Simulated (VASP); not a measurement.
**Which magnetic order does MnS (Rambergite) take?**

Aim: compare collinear orders of MnS (Rambergite). The start is a cell from a database of measured crystal structures.

Calculated with VASP 6.6.1; PBEsol, DFT+U (Mn d 4 eV), spin-polarised, from parallel moments; plane waves and PAW (Mn_pv, S), in the first sound run; inputs show where later runs differ.

The database entry behind the starting cell differs from later determinations by our own check (about 0.3 % short against later determinations), so it need not match the best structure at ambient conditions.

### Step 1. Starting point

Symmetry: P6_3mc, No. 186, hexagonal system. Conventional cell: a = 3.976 Å, b = 3.976 Å, c = 6.432 Å, α = 90.00°, β = 90.00°, γ = 120.00°. Nearest to Mn lie 4 S at 2.41 to 2.48 Å. Nearest to S lie 4 Mn at 2.41 to 2.48 Å. Farther neighbours and most contacts between anions are not listed.

Structure file:

```xyz
4
Lattice="3.9760 0.0000 0.0000 -1.9880 3.4433 0.0000 0.0000 0.0000 6.4320" Properties=species:S:1:pos:R:3 pbc="T T T"
Mn    0.0000    2.2955    0.0000
Mn    1.9880    1.1478    3.2160
S     0.0000    2.2955    2.4763
S     1.9880    1.1478    5.6923
```

### Step 2. Magnetic order, 4 atoms, start order ferro

Each run starts from other signs of the moments at the same geometry and cutoff; gentle mixing helps it keep them. Any wave vector in a name is a fraction of the reciprocal vectors of the first cell as typed.

INCAR

```
SYSTEM = MnS
PREC = Accurate
ENCUT = 350
EDIFF = 1E-06
NELM = 150
ISMEAR = -1
SIGMA = 0.1
LREAL = .FALSE.
ALGO = Normal
GGA = PS
NBANDS = 28
ISPIN = 2
MAGMOM = 4.5 4.5 0 0
LDAU = .TRUE.
LDAUTYPE = 2
LDAUL = 2 -1
LDAUU = 4 0
LDAUJ = 0 0
LDAUPRINT = 1
LASPH = .TRUE.
LMAXMIX = 4
LORBIT = 11
LWAVE = .FALSE.
LCHARG = .TRUE.
KPAR = 4
AMIX = 0.2
BMIX = 1E-04
AMIX_MAG = 0.8
BMIX_MAG = 1E-04
```

POSCAR

```
MnS
1.0
    3.9760000000      0.0000000000      0.0000000000
   -1.9880000000      3.4433170054      0.0000000000
    0.0000000000      0.0000000000      6.4320000000
Mn S
2 2
Direct
    0.3333333333      0.6666666667      0.0000000000
    0.6666666667      0.3333333333      0.5000000000
    0.3333333333      0.6666666667      0.3850000000
    0.6666666667      0.3333333333      0.8850000000
```

KPOINTS

```
Automatic mesh
0
Gamma
10 10 6
0 0 0
```

The projector-augmented-wave data sets are Mn_pv and S (PBE family, release 64).

The run is started by

```console
> mpirun -np 4 vasp_std
```

What it wrote:

```text
[banner, memory and clock lines left out]
running    4 mpi-ranks, on    1 nodes
 distrk:  each k-point on    1 cores,    4 groups
 distr:  one band on    1 cores,    1 groups

 POSCAR found type information on POSCAR MnS
 POSCAR found :  2 types and       4 ions
|                                                                             |
|               ----> ADVICE to this user running VASP <----                  |
|                                                                             |
|     You enforced a specific xc type in the INCAR file but a different       |
|     [... a line on the potential file left out ...]
|     I HOPE YOU KNOW WHAT YOU ARE DOING!                                     |
|                                                                             |

 LDA part: xc-table for (Slater+PW92), standard interpolation
 POSCAR, INCAR and KPOINTS ok, starting setup
 FFT: planning ... GRIDC
 FFT: planning ... GRID_SOFT
 FFT: planning ... GRID
 WAVECAR not read
 entering main loop
       N       E                     dE             d eps       ncg     rms          rms(c)
DAV:   1     0.298066494045E+03    0.29807E+03   -0.17628E+04  7192   0.106E+03
DAV:   2    -0.559947136677E+01   -0.30367E+03   -0.28964E+03  6676   0.328E+02
DAV:   3    -0.262162265736E+02   -0.20617E+02   -0.20333E+02  7328   0.923E+01
DAV:   4    -0.266788948878E+02   -0.46267E+00   -0.46155E+00  7200   0.141E+01
DAV:   5    -0.266884128569E+02   -0.95180E-02   -0.95157E-02  7388   0.220E+00    0.147E+01
DAV:   6    -0.272861772973E+02   -0.59776E+00   -0.56592E+00  6980   0.225E+01    0.134E+01
DAV:   7    -0.271973482369E+02    0.88829E-01   -0.24517E+00  7936   0.118E+01    0.117E+01
DAV:   8    -0.271780569732E+02    0.19291E-01   -0.48207E-01  7184   0.395E+00    0.716E+00
DAV:   9    -0.271714770036E+02    0.65800E-02   -0.32200E-02  7872   0.201E+00    0.401E+00
DAV:  10    -0.271715488406E+02   -0.71837E-04   -0.22609E-02  7128   0.127E+00    0.610E-01
DAV:  11    -0.271705803451E+02    0.96850E-03   -0.34713E-03  7684   0.444E-01    0.246E-01
DAV:  12    -0.271705036786E+02    0.76666E-04   -0.15370E-03  7372   0.333E-01    0.234E-01
DAV:  13    -0.271705259579E+02   -0.22279E-04   -0.18561E-04  7428   0.998E-02    0.180E-01
DAV:  14    -0.271705513641E+02   -0.25406E-04   -0.53825E-05  6936   0.896E-02    0.735E-02
DAV:  15    -0.271705505619E+02    0.80222E-06   -0.26765E-05  7432   0.403E-02    0.163E-02
DAV:  16    -0.271705507227E+02   -0.16084E-06   -0.23491E-06  5416   0.104E-02
   1 F= -.27170551E+02 E0= -.27170516E+02  d E =-.689220E-04  mag=    10.0000
```

It took 14 s on 4 MPI ranks of Intel Xeon 6975P-C (Granite Rapids), shared host; peak memory 0.95 GiB.

The logs omit lines about the potential files and the build; timing stands in the text.

OUTCAR, selected parts (step 2):

```text
ion  position               nearest neighbor table
   1  0.333  0.667  0.000-   4 2.41   4 2.41   4 2.41   3 2.48
   2  0.667  0.333  0.500-   3 2.41   3 2.41   3 2.41   4 2.48
   3  0.333  0.667  0.385-   2 2.41   2 2.41   2 2.41   1 2.48
   4  0.667  0.333  0.885-   1 2.41   1 2.41   1 2.41   2 2.48

  LATTYP: Found a hexagonal cell.
 ALAT       =     3.9760000000
 C/A-ratio  =     1.6177062374

 Subroutine GETGRP returns: Found 12 space group operations
 (whereof  6 operations were pure point group operations)

The static configuration has the point symmetry C_3v.
 The point group associated with its full space group is C_6v.

 Found     56 irreducible k-points:

   k-points           NKPTS =     56   k-points in BZ     NKDIM =     56   number of bands    NBANDS=     28

   dimension x,y,z NGX =    24 NGY =   24 NGZ =   40
   dimension x,y,z NGXF=    48 NGYF=   48 NGZF=   80

   ENCUT  =  350.0 eV  25.72 Ry    5.07 a.u.   6.07  6.07  9.81*2*pi/ulx,y,z

   NELECT =      38.0000    total number of electrons

 k-points in reciprocal lattice and weights: Automatic mesh
   0.00000000  0.00000000  0.00000000       0.002
   0.10000000  0.00000000  0.00000000       0.010
   0.20000000  0.00000000  0.00000000       0.010
   0.30000000  0.00000000  0.00000000       0.010
   0.40000000  0.00000000  0.00000000       0.010
   0.50000000  0.00000000  0.00000000       0.005
   0.10000000  0.10000000  0.00000000       0.010
   0.20000000  0.10000000  0.00000000       0.020
   0.30000000  0.10000000  0.00000000       0.020
[...]
0.40000000  0.20000000  0.50000000       0.010
   0.30000000  0.30000000  0.50000000       0.010

atom =   1  type =  1  l = 2

 onsite density matrix

spin component  1

  0.9363 -0.0000  0.0000  0.0026  0.0000
 -0.0000  0.9338 -0.0000 -0.0000  0.0026
  0.0000 -0.0000  0.9396 -0.0000 -0.0000
  0.0026 -0.0000 -0.0000  0.9338 -0.0000
  0.0000  0.0026 -0.0000 -0.0000  0.9363

spin component  2

  0.0483 -0.0000 -0.0000  0.0190 -0.0000
 -0.0000  0.0284 -0.0000 -0.0000  0.0190
 -0.0000 -0.0000  0.0584  0.0000 -0.0000
  0.0190 -0.0000  0.0000  0.0284 -0.0000
 -0.0000  0.0190 -0.0000 -0.0000  0.0483

 occupancies and eigenvectors

  o =  0.0169  v =  0.0000  0.0000  0.0000  0.0000  0.0000  0.0000 -0.8549  0.0000 -0.0000  0.5188      0.0000  0.0000  0.0000  0.0000  0.0000  0.0000  0.0000  0.0000  0.0000  0.0000
  o =  0.0169  v =  0.0000  0.0000  0.0000  0.0000  0.0000  0.5188  0.0000 -0.0000 -0.8549 -0.0000      0.0000  0.0000  0.0000  0.0000  0.0000  0.0000  0.0000  0.0000  0.0000  0.0000
  o =  0.0584  v =  0.0000  0.0000  0.0000  0.0000  0.0000  0.0000  0.0000  1.0000  0.0000  0.0000      0.0000  0.0000  0.0000  0.0000  0.0000  0.0000  0.0000  0.0000  0.0000  0.0000
  o =  0.0598  v =  0.0000  0.0000  0.0000  0.0000  0.0000 -0.0000 -0.5188  0.0000 -0.0000 -0.8549      0.0000  0.0000  0.0000  0.0000  0.0000  0.0000  0.0000  0.0000  0.0000  0.0000
  o =  0.0598  v =  0.0000  0.0000  0.0000  0.0000  0.0000  0.8549 -0.0000  0.0000  0.5188 -0.0000      0.0000  0.0000  0.0000  0.0000  0.0000  0.0000  0.0000  0.0000  0.0000  0.0000
  o =  0.9321  v =  0.0000 -0.8475  0.0000 -0.0000  0.5308  0.0000  0.0000  0.0000  0.0000  0.0000      0.0000  0.0000  0.0000  0.0000  0.0000  0.0000  0.0000  0.0000  0.0000  0.0000
  o =  0.9321  v = -0.5308 -0.0000  0.0000  0.8475  0.0000  0.0000  0.0000  0.0000  0.0000  0.0000      0.0000  0.0000  0.0000  0.0000  0.0000  0.0000  0.0000  0.0000  0.0000  0.0000
  o =  0.9379  v =  0.0000  0.5308  0.0000  0.0000  0.8475  0.0000  0.0000  0.0000  0.0000  0.0000      0.0000  0.0000  0.0000  0.0000  0.0000  0.0000  0.0000  0.0000  0.0000  0.0000
  o =  0.9379  v =  0.8475 -0.0000 -0.0000  0.5308 -0.0000  0.0000  0.0000  0.0000  0.0000  0.0000      0.0000  0.0000  0.0000  0.0000  0.0000  0.0000  0.0000  0.0000  0.0000  0.0000
  o =  0.9396  v = -0.0000  0.0000 -1.0000 -0.0000  0.0000  0.0000  0.0000  0.0000  0.0000  0.0000      0.0000  0.0000  0.0000  0.0000  0.0000  0.0000  0.0000  0.0000  0.0000  0.0000

atom =   2  type =  1  l = 2

 onsite density matrix

spin component  1

  0.9363  0.0000  0.0000 -0.0026  0.0000
  0.0000  0.9338  0.0000 -0.0000 -0.0026
  0.0000  0.0000  0.9396  0.0000 -0.0000
 -0.0026 -0.0000  0.0000  0.9338  0.0000
  0.0000 -0.0026 -0.0000  0.0000  0.9363

spin component  2

  0.0483  0.0000 -0.0000 -0.0190 -0.0000
  0.0000  0.0284  0.0000 -0.0000 -0.0190
 -0.0000  0.0000  0.0584 -0.0000 -0.0000
 -0.0190 -0.0000 -0.0000  0.0284  0.0000
 -0.0000 -0.0190 -0.0000  0.0000  0.0483

 occupancies and eigenvectors

  o =  0.0169  v =  0.0000  0.0000  0.0000  0.0000  0.0000 -0.0000 -0.8549 -0.0000 -0.0001 -0.5188      0.0000  0.0000  0.0000  0.0000  0.0000  0.0000  0.0000  0.0000  0.0000  0.0000
  o =  0.0169  v =  0.0000  0.0000  0.0000  0.0000  0.0000 -0.5188  0.0001  0.0000 -0.8549  0.0000      0.0000  0.0000  0.0000  0.0000  0.0000  0.0000  0.0000  0.0000  0.0000  0.0000
  o =  0.0584  v =  0.0000  0.0000  0.0000  0.0000  0.0000  0.0000 -0.0000  1.0000 -0.0000  0.0000      0.0000  0.0000  0.0000  0.0000  0.0000  0.0000  0.0000  0.0000  0.0000  0.0000
  o =  0.0598  v =  0.0000  0.0000  0.0000  0.0000  0.0000 -0.0000  0.5188  0.0000  0.0000 -0.8549      0.0000  0.0000  0.0000  0.0000  0.0000  0.0000  0.0000  0.0000  0.0000  0.0000
  o =  0.0598  v =  0.0000  0.0000  0.0000  0.0000  0.0000  0.8549  0.0000  0.0000 -0.5188 -0.0000      0.0000  0.0000  0.0000  0.0000  0.0000  0.0000  0.0000  0.0000  0.0000  0.0000
  o =  0.9321  v =  0.0000 -0.8475 -0.0000 -0.0000 -0.5308  0.0000  0.0000  0.0000  0.0000  0.0000      0.0000  0.0000  0.0000  0.0000  0.0000  0.0000  0.0000  0.0000  0.0000  0.0000
  o =  0.9321  v = -0.5308  0.0000  0.0000 -0.8475  0.0000  0.0000  0.0000  0.0000  0.0000  0.0000      0.0000  0.0000  0.0000  0.0000  0.0000  0.0000  0.0000  0.0000  0.0000  0.0000
  o =  0.9379  v =  0.0000 -0.5308  0.0000  0.0000  0.8475  0.0000  0.0000  0.0000  0.0000  0.0000      0.0000  0.0000  0.0000  0.0000  0.0000  0.0000  0.0000  0.0000  0.0000  0.0000
  o =  0.9379  v = -0.8475 -0.0000 -0.0000  0.5308 -0.0000  0.0000  0.0000  0.0000  0.0000  0.0000      0.0000  0.0000  0.0000  0.0000  0.0000  0.0000  0.0000  0.0000  0.0000  0.0000
  o =  0.9396  v =  0.0000  0.0000  1.0000  0.0000 -0.0000  0.0000  0.0000  0.0000  0.0000  0.0000      0.0000  0.0000  0.0000  0.0000  0.0000  0.0000  0.0000  0.0000  0.0000  0.0000

 average (electrostatic) potential at core
       1 -70.5810       2 -70.5810       3 -87.0404       4 -87.0404

 E-fermi :   4.7457

 spin component 1
 k-point     1 :       0.0000    0.0000    0.0000
  band No.  band energies     occupation
    ...
     20       3.2152      1.00000
     21       3.2152      1.00000
     22       3.9602      0.99961
     23       4.1119      0.99824
     24       4.1119      0.99824
     25       5.4049      0.00137
     26       6.9352      0.00000
     27      10.0766      0.00000
     28      10.0766      0.00000

 k-point     2 :       0.1000    0.0000    0.0000
  band No.  band energies     occupation
    ...
     20       2.7783      1.00000
     21       3.0510      1.00000
     22       3.5865      0.99999
     23       3.8788      0.99983
     24       4.0144      0.99933
     25       5.9442      0.00001
     26       7.3641      0.00000
     27       9.7343      0.00000
     28      10.2807      0.00000

 k-point     3 :       0.2000    0.0000    0.0000
  band No.  band energies     occupation
    ...
     20       1.8733      1.00000
     21       2.6511      1.00000
     22       2.7483      1.00000
     23       3.6279      0.99999
     24       3.7533      0.99995
     25       6.7727      0.00000
     26       8.0029      0.00000
     27       9.3494      0.00000
     28      10.2293      0.00000

 k-point     4 :       0.3000    0.0000    0.0000
  band No.  band energies     occupation
    ...
     20       0.9921      1.00000
     21       1.9103      1.00000
     22       2.1853      1.00000
     23       3.2262      1.00000
     24       3.4258      1.00000
     25       7.4090      0.00000
     26       8.0115      0.00000
     27       9.0731      0.00000
     28      10.0868      0.00000

 k-point     5 :       0.4000    0.0000    0.0000
  band No.  band energies     occupation
    ...
     20       0.6294      1.00000
     21       1.2043      1.00000
     22       1.8071      1.00000
     23       2.7817      1.00000
     24       3.1563      1.00000
     25       7.6106      0.00000
     26       7.9498      0.00000
     27       8.6474      0.00000
     28      10.4387      0.00000

 k-point     6 :       0.5000    0.0000    0.0000
  band No.  band energies     occupation
    ...
     20       0.3448      1.00000
     21       1.0118      1.00000
     22       1.6568      1.00000
     23       2.5581      1.00000
     24       3.0514      1.00000
     25       7.6093      0.00000
     26       7.9571      0.00000
     27       8.4753      0.00000
     28      10.6470      0.00000

  Total        1.5765423      1.5765423      0.2046506      0.0000000     -0.0000000      0.0000000
  in kB       28.6844666     28.6844666      3.7235243      0.0000000     -0.0000000      0.0000000
  external PRESSURE =      20.3641525 kB  Pullay stress =       0.0000000 kB

  energy-cutoff  :      350.00
  volume of cell :       88.06
      direct lattice vectors                 reciprocal lattice vectors
     3.976000000  0.000000000  0.000000000     0.251509054  0.145208820  0.000000000
    -1.988000000  3.443317005  0.000000000     0.000000000  0.290417640  0.000000000
     0.000000000  0.000000000  6.432000000     0.000000000  0.000000000  0.155472637

 POSITION                                       TOTAL-FORCE (eV/Angst)
 -----------------------------------------------------------------------------------
     -0.00000      2.29554      0.00000        -0.000000     -0.000000      0.218333
      1.98800      1.14777      3.21600         0.000000      0.000000      0.218333
     -0.00000      2.29554      2.47632        -0.000000      0.000000     -0.218333
      1.98800      1.14777      5.69232         0.000000     -0.000000     -0.218333
 -----------------------------------------------------------------------------------
    total drift:                               -0.000002     -0.000004     -0.000444

  FREE ENERGIE OF THE ION-ELECTRON SYSTEM (eV)
  ---------------------------------------------------
  free  energy   TOTEN  =       -27.1705507227 eV

  energy  without entropy=      -27.1704818007  energy(sigma->0) =      -27.17051626

 total charge
# of ion       s       p       d       tot
------------------------------------------
    1        0.268   6.221   4.873  11.362
    2        0.268   6.221   4.873  11.362
    3        1.307   2.462   0.000   3.770
    4        1.307   2.462   0.000   3.770
--------------------------------------------------
tot          3.151  17.366   9.746  30.263

 magnetization (x)
# of ion       s       p       d       tot
------------------------------------------
    1        0.047   0.062   4.457   4.566
    2        0.047   0.062   4.457   4.566
    3        0.006   0.020   0.000   0.026
    4        0.006   0.020   0.000   0.026
--------------------------------------------------
tot          0.106   0.163   8.914   9.183

[... 6 further parts left out ...]
```

The magnetic state follows from one typed start and may not be the lowest. The gap is read on the k-mesh alone, so it is an upper bound where the band edges lie off the mesh. The PAW data sets were made with PBE, which is usual practice but a small mismatch for other functionals.

This step gave:

* electronic cycles: 16
* electrons: 38
* free energy (TOTEN): -27.17 eV
* Fermi energy: 4.746 eV
* moment of the cell, from the last line of the log: 10 μB
* metallic: no
* gap on the k-mesh: 1.293 eV
* least direct gap on the k-mesh: 1.293 eV

Spin moment in the PAW sphere by atom:

| atom | spin moment in the PAW sphere (μB) |
| --- | --- |
| Mn1 | 4.57 |
| Mn2 | 4.57 |
| S3 | 0.03 |
| S4 | 0.03 |

Force by atom:

| atom | x (eV/Å) | y (eV/Å) | z (eV/Å) | size |
| --- | --- | --- | --- | --- |
| Mn1 | 0.000 | 0.000 | 0.218 | 0.218 |
| Mn2 | 0.000 | 0.000 | 0.218 | 0.218 |
| S3 | 0.000 | 0.000 | -0.218 | 0.218 |
| S4 | 0.000 | 0.000 | -0.218 | 0.218 |

Spin density in the ac plane at fractional y = 0.333, with atoms of Mn and S within 0.2 Å of it.

Ten even steps from '_' (0.0 e/Å³) to '@' (6.5 e/Å³), each cell a mean:
```
____________________________
____________________________
____________________________
____________________________
____________________________
____________________________
____________________________
____________________________
________________......______
______________..--++==::____
______________::**@@%%--____
______________..++%%**::____
________________..::::______
____________________________
____________________________
____________________________
____________________________
____________________________
____________________________
____________________________
____________________________
____________________________
```
Columns run along a (4.0 Å), rows up along c (6.4 Å). Atoms in or near the plane, at fractional coordinates: Mn at (0.67, 0.50), S at (0.67, 0.88).

Valence density in the ac plane at fractional y = 0.333, with atoms of Mn and S within 0.2 Å of it. It is the smooth field of the valence electrons, not physical close to the nuclei.

Values in e/Å³, 22 rows by 14 columns, each cell a mean:
```
 0  0  0  0  0  0  1  1  1  1  1  1  1  0
 0  0  0  0  0  0  1  1  1  0  1  1  1  0
 0  0  0  0  0  0  1  1  1  0  0  1  1  0
 0  0  0  0  0  0  1  1  1  1  1  1  1  0
 0  0  0  0  0  0  0  1  1  1  1  1  0  0
 0  0  0  0  0  0  0  0  1  1  1  0  0  0
 0  0  0  0  0  0  0  0  0  0  0  0  0  0
 0  0  0  0  0  0  0  0  0  0  0  0  0  0
 0  0  0  0  0  0  0  1  2  3  3  1  0  0
 0  0  0  0  0  0  0  2  6 10  8  3  1  0
 0  0  0  0  0  0  0  4 10 16 13  6  1  0
 0  0  0  0  0  0  0  3  8 13 11  5  1  0
 0  0  0  0  0  0  0  1  3  5  4  2  0  0
 0  0  0  0  0  0  0  0  1  1  1  0  0  0
 0  0  0  0  0  0  0  0  0  0  0  0  0  0
 0  0  0  0  0  0  0  0  0  0  0  0  0  0
 0  0  0  0  0  0  0  0  0  0  0  0  0  0
 0  0  0  0  0  0  0  0  0  0  0  0  0  0
 0  0  0  0  0  0  0  0  0  0  0  0  0  0
 0  0  0  0  0  0  0  0  0  0  0  0  0  0
 0  0  0  0  0  0  0  0  0  0  0  0  0  0
 0  0  0  0  0  0  0  1  1  1  1  1  0  0
```
Columns run along a (4.0 Å), rows up along c (6.4 Å). Atoms in or near the plane, at fractional coordinates: Mn at (0.67, 0.50), S at (0.67, 0.88).

The largest moment at the end is 4.57 μB, and the moments of the cell sum to 10.00 μB.

[end of part 1 of 5]

[Lines on the potential files, build, host, timing and source positions are cut from VASP's logs without a mark.]

[Logs are printed without paths, hosts, clocks, repeated set-up lines and the standing remarks that a program may print on its own settings, such as how far it seeks lower states.]

[Hosts, paths, dates, database ids (printed as entryN), source tags and the programs' standing remarks are cut or masked in the printed files.]

[Runs that stopped without an error message from VASP are left out.]

[In band tables of VASP the shares of atoms and orbitals are scaled to a sum of 1 inside the atoms' spheres.]
